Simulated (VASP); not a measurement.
Calculation: exact exchange on PBE orbitals, VASP's PBE PAW potentials (set 64) (plane waves; VASP).

A VASP calculation is set up with these files.

### INCAR
```
AEXX  =  1.0
AGGAC  =  0.0
ALDAC  =  0.0
ALGO  =  Eigenval
EDIFF  =  1E-8
ENCUT  =  500
GGA  =  PE
ISMEAR  =  0
ISYM  =  3
LASPH  =  T
LCHARG  =  F
LHFCALC  =  T
LREAL  =  F
LWAVE  =  F
NELM  =  1
PREC  =  Normal
PRECFOCK  =  Normal
SIGMA  =  0.01
SYSTEM  =  BN
```

### KPOINTS
```
kpoints
0
Gamma
 4 4 4
```

**POSCAR**
```
BN
1
    0.0000000000     1.8312860000     1.8312860000
    1.8312860000     0.0000000000     1.8312860000
    1.8312860000     1.8312860000     0.0000000000
B N
1 1
Direct
  0.0000000000   0.0000000000   0.0000000000
  0.2500000000   0.2500000000   0.2500000000
```

POTCAR, in this order: B_GW N_GW_new (PBE.64 set). Program: vasp_std. Read from the step before: WAVECAR.

The run wrote:

### OSZICAR
```
       N       E                     dE             d eps       ncg     rms          rms(c)
EIG:   1    -0.295630942631E+02   -0.29563E+02    0.00000E+00     0   0.000E+00
   1 F= -.29563094E+02 E0= -.29563094E+02  d E =-.131217E-15
```

OUTCAR:
```
------------------------ aborting loop because EDIFF is reached ----------------------------------------
  volume of cell :       12.28
      direct lattice vectors                 reciprocal lattice vectors
     0.000000000  1.831286000  1.831286000    -0.273032175  0.273032175  0.273032175
     1.831286000  0.000000000  1.831286000     0.273032175 -0.273032175  0.273032175
     1.831286000  1.831286000  0.000000000     0.273032175  0.273032175 -0.273032175
  FREE ENERGIE OF THE ION-ELECTRON SYSTEM (eV)
  ---------------------------------------------------
  free  energy   TOTEN  =       -29.5630942631 eV

  energy  without entropy=      -29.5630942631  energy(sigma->0) =      -29.56309426

  exchange ACFDT corr.  =        -0.00000000  see jH, gK, PRB 81, 115126
```
(Selected blocks of OUTCAR.)

OUTCAR:
```
 val. band max:        4.4483553359   @ k =   0.0000   0.0000   0.0000

 cond. band min:      17.9998483152   @ k =   0.5000   0.5000   0.0000


 Fermi energy:         8.2642994732

 k-point     1 :       0.0000    0.0000    0.0000
  band No.  band energies     occupation
      1     -22.4924      2.00000
      2       4.4479      2.00000
      3       4.4484      2.00000
      4       4.4483      2.00000
      5      23.6512      0.00000
      6      23.6513      0.00000
      7      23.6513      0.00000
      8      24.9475      0.00000

 k-point     2 :       0.2500    0.0000    0.0000
  band No.  band energies     occupation
      1     -20.6388      2.00000
      2      -2.5372      2.00000
      3       3.0855      2.00000
      4       3.0858      2.00000
      5      24.1575      0.00000
      6      25.5008      0.00000
      7      25.5009      0.00000
      8      29.3351      0.00000

 k-point     3 :       0.5000    0.0000    0.0000
  band No.  band energies     occupation
      1     -17.3665      2.00000
      2      -9.2453      2.00000
      3       2.0029      2.00000
      4       2.0032      2.00000
      5      24.5476      0.00000
      6      25.8299      0.00000
      7      25.8299      0.00000
      8      31.5039      0.00000

 k-point     4 :       0.2500    0.2500    0.0000
  band No.  band energies     occupation
      1     -20.0257      2.00000
      2      -0.8626      2.00000
      3       0.7655      2.00000
      4       0.7657      2.00000
      5      20.9129      0.00000
      6      26.3859      0.00000
      7      29.4005      0.00000
      8      29.4006      0.00000

 k-point     5 :       0.5000    0.2500    0.0000
  band No.  band energies     occupation
      1     -16.7596      2.00000
      2      -6.8169      2.00000
      3      -2.0684      2.00000
      4      -0.1119      2.00000
      5      21.6726      0.00000
      6      28.3278      0.00000
      7      30.6781      0.00000
...
```

The total energy is the Hartree–Fock energy evaluated on fixed PBE orbitals; it holds no correlation energy.

The compound is BN in the zinc blende structure. This cell is one point of a volume scan, at 1.04 of the reference volume. The k-mesh is coarse (spacing up to 0.74 per Å, 2π included), so the numbers may not be converged in it.
